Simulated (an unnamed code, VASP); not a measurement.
# Nb (Nb strained to the junction's net) in two plane-wave programs

Wanted: the spread between two codes on one cell, functional and k mesh. The structure shown is the end of the unnamed-code relaxation below.

Calculated with the unnamed code; plane waves, with VASP 6.6.1 beside it; PBE.

### 1. Starting point

Symmetry: Im-3m, No. 229, cubic system. Conventional cell: a = 3.310 Å, b = 3.310 Å, c = 3.310 Å, α = 90.00°, β = 90.00°, γ = 90.00°. Nearest to Nb lie 8 Nb at 2.87 Å.

### 2. The unnamed code: relaxation, PBE

The unnamed code runs on its default PAW (the set named soft_2) files.

This run makes the geometry at which the two programs are then compared.

input.yaml reads:

```yaml
crystal:
  lattice:
    - [3.31, 0.0, 0.0]
    - [0.0, 3.31, 0.0]
    - [0.0, 0.0, 3.31]
  atoms:
    - { symbol: Nb, position: [0.0, 0.0, 0.0] }
    - { symbol: Nb, position: [0.5, 0.5, 0.5] }
kpoints:
  mp_grid: { grid: [10, 10, 9] }
scf:
  occupations: { method: fermi_dirac, width: 0.1 }
  max_iter: 150
hamiltonian:
  xc: pbe
relax:
  f_tol: 0.01
  max_steps: 40
  cell: { fix: [a, b, angles] }
```

Launch:

```sh
dft run input.yaml --threads 4 --pin off --max-ram 16384MiB --backend cpu --events-out ev --progress --plain --runs-dir out
```

Numbers of over 12 decimals in the logs are rounded to 6 here.

Log:

```text
Warning: crystal.symmetry: narrowed to the stabiliser of the fixed cell quantities (relax.cell.fix) — unitary ops 96 → 32. The narrowing is safe, since a smaller group never makes results wrong: the run goes on under it, on as many k-points as the starting group would need, or more. Excluded: 64 operations that would move a fixed cell quantity at a test strain (relax.cell.fix fixes a, b, alpha, beta, gamma). The cell can leave their symmetry as it relaxes.
Engine: dft, x86_64-unknown-linux-gnu
Pseudopotentials: kind: paw
Pseudopotential: Nb, paw, valence charge 13, recommended cutoff 420 eV (normal), Nb.paw
Functional definition: PBE
  parameter kappa = 0.804
  parameter beta = 0.066725
  exchange = pbe_x(kappa = kappa, mu = beta*pi^2/3)
  correlation = pbe_c(beta = beta)
Crystal: 2 atoms, lattice volume = 36.265 Å³
Basis set: ecut = 420 eV, 739 PW (Γ), exchange–correlation on 48×48×48 points (8 copies of the dense FFT grid, shifted against one another)
Bands: 17, of which v1, the nominal top of the filled ones, is band 13 counted from 1 (12 counted from 0)
Symmetry: 32 space group operations
k-points: 105 of 900
Non-local potential: Nb, projectors of the file, l = 0: 3, l = 1: 2, l = 2: 2, l = 3: 1
PAW form: soft (Blöchl's): semilocal exchange-correlation on the pseudo side does not see the compensation charge
PAW one-centre angular grid: Nb, 590 points (default); XC on 64 Gauss nodes
Initial density: superposition of atomic densities (neutral atoms: chi_scale 0, normalization atom), corrected by the library's trained network
Initial wavefunctions: pseudopotential atomic-orbital guess
Functional: x = pbe(κ = 0.804, μ = 0.219515), c = pbe(β = 0.066725)
SCF iter   1: F=—  HF=-9104.615392 eV  |F-HF|=—  |Δ(HF+E_count)|=         —  Δρ=3.19e-3  dr2=2.91e-3  ethr=1.77e-3  ⟨swp⟩=5.0  Hψ=7775  notcnv=0
preconditioner: auto → none  [metal: Δε(μ)=0.024 eV  Ē_g=4.154 eV  σ=0.100 eV  W_gap=0.06  n_scr=6 (ndim 8)  ℏωp=19.5 eV  f_vac=0.000  D(μ)=3.10/eV (n_scr^D=32)  sad-step TF]
SCF iter   2: F=—  HF=-9104.615155 eV  |F-HF|=—  |Δ(HF+E_count)|=   2.37e-4  Δρ=1.85e-3  dr2=9.65e-4  ethr=1.12e-5  ⟨swp⟩=2.1  Hψ=3324  notcnv=0
SCF iter   3: F=—  HF=-9104.615048 eV  |F-HF|=—  |Δ(HF+E_count)|=   1.08e-4  Δρ=3.14e-4  dr2=3.46e-5  ethr=3.71e-6  ⟨swp⟩=2.1  Hψ=2259  notcnv=0
SCF iter   4: F=—  HF=-9104.615024 eV  |F-HF|=—  |Δ(HF+E_count)|=   2.33e-5  Δρ=6.75e-5  dr2=4.52e-7  ethr=1.33e-7  ⟨swp⟩=2.3  Hψ=2999  notcnv=0
iter 5 did not close the SCF: its close was put off for the readings that it lacked (scf_convergence_deferred on its scf_iter line)
SCF iter   5: F=-9104.615024 eV  HF=-9104.615025 eV  |F-HF|=5.48e-8  |Δ(HF+E_count)|=   1.20e-7  Δρ=1.67e-5  dr2=6.89e-8  ethr=1.74e-9  ⟨swp⟩=2.0  Hψ=3173  notcnv=0
SCF iter   6: F=-9104.615024 eV  HF=-9104.615024 eV  |F-HF|=2.96e-9  |Δ(HF+E_count)|=   2.84e-8  Δρ=3.88e-6  dr2=3.61e-9  ethr=2.65e-10  ⟨swp⟩=1.7  Hψ=5713  notcnv=0
SCF 1 converged in 6 iterations: F = -9104.615024 eV  dr2 = 3.61e-9
  greatest PAW one-centre occupation: 0.998 electrons in one spin orbital (limit 2), on the Nb atom at site 1 (counted from 0), in its partial waves of l = 0
relax step   1: F+E_penalty+E_count = -9104.61502448 eV  Δ(F+E_penalty+E_count) = +0.000e0 eV  max|allowed force component| = 4.585e-30 eV/Å  Δτ_max = 0.0000 Å  P = +0.161 GPa  Ω = 36.265 Å³  fix = [a, b, alpha, beta, gamma]  reactions: a +0.238, b +0.238 GPa  (6 SCF iters, dr2 threshold 1.00e-7 eV, accepted)
Initial density: handed on by an earlier stage of this run
Initial wavefunctions: pseudopotential atomic-orbital guess (no wavefunctions were taken with the density)
iter 1 solved again at ethr=4.16e-8 eV; its pass at ethr=3.10e-3 eV (dr2=1.08e-5 eV) is discarded
SCF iter   1: F=—  HF=-9104.615036 eV  |F-HF|=—  |Δ(HF+E_count)|=         —  Δρ=3.90e-6  dr2=3.52e-9  ethr=4.16e-8  ⟨swp⟩=3.0  Hψ=12763  notcnv=0
preconditioner: auto → none  [metal: Δε(μ)=0.003 eV  Ē_g=4.149 eV  σ=0.100 eV  W_gap=0.01  n_scr=6 (ndim 8)  ℏωp=19.5 eV  f_vac=0.000  D(μ)=3.10/eV (n_scr^D=32)]
SCF iter   2: F=—  HF=-9104.615024 eV  |F-HF|=—  |Δ(HF+E_count)|=   1.10e-5  Δρ=9.27e-7  dr2=1.14e-10  ethr=1.35e-11  ⟨swp⟩=2.0  Hψ=3180  notcnv=0
iter 3 did not close the SCF: its close was put off for the readings that it lacked (scf_convergence_deferred on its scf_iter line)
SCF iter   3: F=-9104.615024 eV  HF=-9104.615024 eV  |F-HF|=5.46e-12  |Δ(HF+E_count)|=  3.82e-11  Δρ=2.33e-7  dr2=6.89e-12  ethr=1.00e-12  ⟨swp⟩=2.0  Hψ=3152  notcnv=0
iter 4 did not close the SCF: its close was put off for the readings that it lacked (scf_convergence_deferred on its scf_iter line)
SCF iter   4: F=-9104.615024 eV  HF=-9104.615024 eV  |F-HF|=1.82e-12  |Δ(HF+E_count)|=  5.46e-12  Δρ=1.99e-8  dr2=5.59e-14  ethr=1.00e-12  ⟨swp⟩=1.0  Hψ=1785  notcnv=0
iter 5 did not close the SCF: its close was put off for the readings that it lacked (scf_convergence_deferred on its scf_iter line)
SCF iter   5: F=-9104.615024 eV  HF=-9104.615024 eV  |F-HF|=3.64e-12  |Δ(HF+E_count)|=  1.82e-12  Δρ=7.61e-9  dr2=4.19e-15  ethr=1.00e-12  ⟨swp⟩=1.0  Hψ=1785  notcnv=0
iter 6 did not close the SCF: its close was put off for the readings that it lacked (scf_convergence_deferred on its scf_iter line)
SCF iter   6: F=-9104.615024 eV  HF=-9104.615024 eV  |F-HF|=1.82e-12  |Δ(HF+E_count)|=  1.82e-12  Δρ=1.15e-9  dr2=1.37e-16  ethr=1.00e-12  ⟨swp⟩=1.0  Hψ=1785  notcnv=0
SCF iter   7: F=-9104.615024 eV  HF=-9104.615024 eV  |F-HF|=1.82e-12  |Δ(HF+E_count)|=  1.82e-12  Δρ=1.66e-10  dr2=2.06e-18  ethr=1.00e-12  ⟨swp⟩=1.0  Hψ=3990  notcnv=0
SCF 2 converged in 7 iterations: F = -9104.615024 eV  dr2 = 2.06e-18
relax step   2: F+E_penalty+E_count = -9104.61502448 eV  Δ(F+E_penalty+E_count) = -1.342e-9 eV  max|allowed force component| = 9.861e-32 eV/Å  Δτ_max = 0.0000 Å  P = +0.162 GPa  Ω = 36.265 Å³  fix = [a, b, alpha, beta, gamma]  reactions: a +0.238, b +0.238 GPa  stress off target by 8.34e-3 GPa on what of the cell is left free  SCF on the basis re-selected at this cell (its energy is not comparable with the rows above)  (7 SCF iters)
basis re-selected at this cell: Δ(F+E_penalty+E_count) = -1.342e-9 eV, ΔP = +0.000 GPa vs the last step (what re-selecting the basis moved, of the pressure what is left beyond the Pulay correction that the steps carried, after the strain that the cell walked since its last selection, with what the two solves' SCF thresholds leave and, on support functions, any second-order correction that the steps lacked; it is no m [...]
SCF converged after 7 iterations
Free energy (F): -9104.615024 eV
Harris-Foulkes:  -9104.615024 eV  (|F-HF|=1.82e-12)
Internal energy: -9104.514666 eV  (E = F + TS)
E sigma→0 (E₀):  -9104.564845 eV
Entropy (-TS):   -0.100358 eV (-50.179 meV/atom)
Fermi energy:    17.656912 eV
--- Per-component energies (eV) ---
  E_band       = -138.143065
  E_kinetic    = 790.051342
  E_local      = -1394.837946  (includes V_loc(G=0)·N_el)
  E_nonlocal   = 239.846277
  E_hartree    = 434.207938
  E_xc         = -351.340398
  E_vxc        = -426.252967  (∫ρ·V_xc dr)
  E_paw        = -6146.846579  (= ΣΔE_a)
  E_vpaw       = -215.365657  (= ΣTr[D̂ρ^β])
  E_aug_tail   = 0.000011  (compensation charges beyond the density's cutoff)
  E_ewald      = -2675.595312
  E_smearing   = -0.100358  (= −TS)
  E_closure    = 0.000000  (closes the sum)
  Σ components = -9104.615024   (vs F -9104.615024, Δ=0.00e0)
--- Forces (eV/Å), atoms counted from 1 ---
  atom   1  Nb     0.00000000     0.00000000     0.00000000
  atom   2  Nb     0.00000000     0.00000000    -0.00000000
  max |Σ_I F_I| component: 4.71e-29 eV/Å
--- Stress (GPa, compression-positive) ---
        0.238125       0.000000       0.000000
       -0.000000       0.238125       0.000000
        0.000000       0.000000       0.008340
  P = ⅓ Tr σ = 0.1615 GPa (1.615 kbar)
--- Relaxed structure (1 steps of the walk, 1 accepted, 1 SCFs on fresh bases) ---
  F+E_penalty+E_count = -9104.61502448 eV   max|allowed force component| = 9.861e-32 eV/Å   (the final SCF, on the basis selected at the relaxed cell)
  cell:  # Å, volume = 36.2647 Å³
    - [3.31, 0.0, 0.0]
    - [0.0, 3.31, 0.0]
    - [0.0, 0.0, 3.31]
  atoms:
    - { symbol: Nb, position: [0.0, 0.0, 0.0] }
    - { symbol: Nb, position: [0.5, 0.5, 0.5] }
```

It took 9.6 s on 4 threads of Intel Xeon Platinum 8259CL at 2.50GHz (Skylake/Cascade Lake), shared host; peak memory 0.55 GiB.

Reading the cycles: dr2 is the Hartree energy of the density residual (eV), the measure of convergence; HF is the Harris–Foulkes estimate of the energy, which meets the free energy F at convergence.

### 3. VASP: single point, PBE

The same cell, functional, mesh and smearing now go to VASP, with its own data sets.

Lines of VASP's logs that name or quote its potential files are left out.

INCAR reads:

```
SYSTEM = Nb
PREC = Accurate
ENCUT = 500
EDIFF = 1E-06
NELM = 120
ISMEAR = -1
SIGMA = 0.1
LREAL = .FALSE.
ALGO = Normal
GGA = PE
NBANDS = 19
LASPH = .TRUE.
LORBIT = 11
LWAVE = .FALSE.
LCHARG = .FALSE.
ISIF = 2
GGA_COMPAT = .FALSE.
```

POSCAR reads:

```
Nb
1.0
    3.3100000000      0.0000000000      0.0000000000
    0.0000000000      3.3100000000      0.0000000000
    0.0000000000      0.0000000000      3.3100000000
Nb
2
Direct
    0.0000000000      0.0000000000      0.0000000000
    0.5000000000      0.5000000000      0.5000000000
```

KPOINTS reads:

```
Automatic mesh
0
Gamma
10 10 9
0 0 0
```

Potentials, in the order of the species: Nb_sv (PBE family, release 64).

Launch:

```sh
mpirun -np 1 vasp_std
```

Log:

```text
[banner, memory and clock lines left out]
running    1 mpi-ranks, on    1 nodes
 distrk:  each k-point on    1 cores,    1 groups
 distr:  one band on    1 cores,    1 groups

 POSCAR found type information on POSCAR Nb
 POSCAR found :  1 types and       2 ions
 LDA part: xc-table for (Slater+PW92), standard interpolation
|                                                                             |
|           W    W    AA    RRRRR   N    N  II  N    N   GGGG   !!!           |
|           W    W   A  A   R    R  NN   N  II  NN   N  G    G  !!!           |
|           W    W  A    A  R    R  N N  N  II  N N  N  G       !!!           |
|           W WW W  AAAAAA  RRRRR   N  N N  II  N  N N  G  GGG   !            |
|           WW  WW  A    A  R   R   N   NN  II  N   NN  G    G                |
|           W    W  A    A  R    R  N    N  II  N    N   GGGG   !!!           |
|                                                                             |
|     Your reciprocal lattice and k-lattice belong to different lattice       |
|     classes:                                                                |
|                                                                             |
|        The reciprocal lattice is simple cubic,                              |
|        whereas your k-lattice is simple tetragonal.                         |
|                                                                             |
|     Results are often still useful ...                                      |
|                                                                             |

 POSCAR, INCAR and KPOINTS ok, starting setup
 FFT: planning ... GRIDC
 FFT: planning ... GRID_SOFT
 FFT: planning ... GRID
 WAVECAR not read
 entering main loop
       N       E                     dE             d eps       ncg     rms          rms(c)
DAV:   1     0.291541169675E+03    0.29154E+03   -0.14611E+04  3990   0.140E+03
DAV:   2    -0.165446268259E+01   -0.29320E+03   -0.28727E+03  4591   0.546E+02
DAV:   3    -0.205440733498E+02   -0.18890E+02   -0.18089E+02  7567   0.105E+02
DAV:   4    -0.212916977886E+02   -0.74762E+00   -0.74114E+00  5494   0.176E+01
DAV:   5    -0.213280234435E+02   -0.36326E-01   -0.36265E-01  6831   0.371E+00    0.999E+00
DAV:   6    -0.205505205895E+02    0.77750E+00   -0.15269E+00  5592   0.123E+01    0.341E+00
DAV:   7    -0.204682076862E+02    0.82313E-01   -0.64074E-01  7426   0.715E+00    0.150E+00
DAV:   8    -0.204804928895E+02   -0.12285E-01   -0.40258E-02  5636   0.202E+00    0.230E-01
DAV:   9    -0.204801394846E+02    0.35340E-03   -0.52639E-03  5911   0.744E-01    0.384E-02
DAV:  10    -0.204801063568E+02    0.33128E-04   -0.18381E-04  6266   0.143E-01    0.198E-02
DAV:  11    -0.204801104009E+02   -0.40441E-05   -0.12049E-05  6023   0.367E-02    0.513E-03
DAV:  12    -0.204801108298E+02   -0.42885E-06   -0.35949E-07  2952   0.674E-03
   1 F= -.20480111E+02 E0= -.20429868E+02  d E =-.100486E+00
```

Parts of OUTCAR (step 3):

```text
ion  position               nearest neighbor table
   1  0.000  0.000  0.000-   2 2.87   2 2.87   2 2.87   2 2.87   2 2.87   2 2.87   2 2.87   2 2.87

  LATTYP: Found a simple cubic cell.
 ALAT       =     3.3100000000

 Subroutine GETGRP returns: Found 48 space group operations
 (whereof 48 operations were pure point group operations)

The static configuration has the point symmetry O_h .

 Found    105 irreducible k-points:

   k-points           NKPTS =    105   k-points in BZ     NKDIM =    105   number of bands    NBANDS=     19

   dimension x,y,z NGX =    24 NGY =   24 NGZ =   24
   dimension x,y,z NGXF=    48 NGYF=   48 NGZF=   48

   ENCUT  =  500.0 eV  36.75 Ry    6.06 a.u.   6.03  6.03  6.03*2*pi/ulx,y,z

   NELECT =      26.0000    total number of electrons

 k-points in reciprocal lattice and weights: Automatic mesh
   0.00000000  0.00000000  0.00000000       0.001
   0.10000000  0.00000000  0.00000000       0.004
   0.20000000  0.00000000  0.00000000       0.004
   0.30000000  0.00000000  0.00000000       0.004
   0.40000000  0.00000000  0.00000000       0.004
   0.50000000  0.00000000  0.00000000       0.002
   0.10000000  0.10000000  0.00000000       0.004
   0.20000000  0.10000000  0.00000000       0.009
   0.30000000  0.10000000  0.00000000       0.009
[...]
0.50000000  0.40000000  0.44444444       0.009
   0.50000000  0.50000000  0.44444444       0.002

 average (electrostatic) potential at core
       1 -76.8765       2 -76.8765

 E-fermi :  11.1016

 k-point     1 :       0.0000    0.0000    0.0000
  band No.  band energies     occupation
    ...
      7     -18.5947      2.00000
      8     -18.5947      2.00000
      9       5.1538      2.00000
     10       7.4063      2.00000
     11       7.4063      2.00000
     12      11.4589      0.05462
     13      11.4589      0.05462
     14      11.4589      0.05462
     15      14.3462      0.00000
     16      14.3462      0.00000
    ...

 k-point     2 :       0.1000    0.0000    0.0000
  band No.  band energies     occupation
    ...
      7     -18.6161      2.00000
      8     -18.6161      2.00000
      9       5.3594      2.00000
     10       7.5165      2.00000
     11       7.5802      2.00000
     12      11.4367      0.06771
     13      11.4367      0.06770
     14      11.5509      0.02211
     15      14.0366      0.00000
     16      14.4510      0.00000
    ...

 k-point     3 :       0.2000    0.0000    0.0000
  band No.  band energies     occupation
    ...
      7     -18.6784      2.00000
      8     -18.6784      2.00000
      9       5.9432      2.00000
     10       7.8447      2.00000
     11       8.0420      2.00000
     12      11.4050      0.09184
     13      11.4050      0.09184
     14      11.8241      0.00145
     15      13.2341      0.00000
     16      14.7319      0.00000
    ...

  Total       -0.0473120     -0.0473120     -0.0473120     -0.0000000     -0.0000000      0.0000000
  in kB       -2.0902499     -2.0902499     -2.0902499     -0.0000000     -0.0000000      0.0000000
  external PRESSURE =      -2.0902499 kB  Pullay stress =       0.0000000 kB

  energy-cutoff  :      500.00
  volume of cell :       36.26
      direct lattice vectors                 reciprocal lattice vectors
     3.310000000  0.000000000  0.000000000     0.302114804  0.000000000  0.000000000
     0.000000000  3.310000000  0.000000000     0.000000000  0.302114804  0.000000000
     0.000000000  0.000000000  3.310000000     0.000000000  0.000000000  0.302114804

 POSITION                                       TOTAL-FORCE (eV/Angst)
 -----------------------------------------------------------------------------------
      0.00000      0.00000      0.00000        -0.000000     -0.000000     -0.000000
      1.65500      1.65500      1.65500         0.000000      0.000000      0.000000
 -----------------------------------------------------------------------------------
    total drift:                                0.000000      0.000000     -0.000000

  FREE ENERGIE OF THE ION-ELECTRON SYSTEM (eV)
  ---------------------------------------------------
  free  energy   TOTEN  =       -20.4801108298 eV

  energy  without entropy=      -20.3796252855  energy(sigma->0) =      -20.42986806

 total charge
# of ion       s       p       d       tot
------------------------------------------
    1        2.220   5.996   2.502  10.718
    2        2.220   5.996   2.502  10.718
--------------------------------------------------
tot          4.440  11.993   5.003  21.436

[... 3 further parts left out ...]
```

The run ends at a pressure of -0.21 GPa.

### 4. Differences

Known differences besides the potentials themselves: the cutoff is 420 eV in the unnamed code and 500 eV in VASP; the unnamed code's pressure holds a Pulay correction, VASP's none. Total energies have different zeros and are not compared.

The two programs side by side:

```
      quantity  unnamed  VASP  difference
pressure (GPa)    0.16  -0.21       +0.37
```

### 5. Outcome

| Quantity | Value |
| --- | --- |
| difference in pressure (single point, PBE) | 0.37 GPa |

In words: The difference in pressure is 0.37 GPa (single point, PBE), within the 1 GPa picked in this series as the mark of a large difference. Such differences can come from data sets, numerical settings and the points named under the comparisons, not from the functional's error against experiment.

[Lines on the potential files, build, host, timing and source positions are cut from VASP's logs without a mark.]

[Logs are printed without paths, hosts, clocks, repeated set-up lines and the standing remarks that a program may print on its own settings, such as how far it seeks lower states.]

[Hosts, paths, dates, database ids (printed as entryN), source tags and the programs' standing remarks are cut or masked in the printed files.]

[VASP runs that did not converge can be left out without a line of their own.]
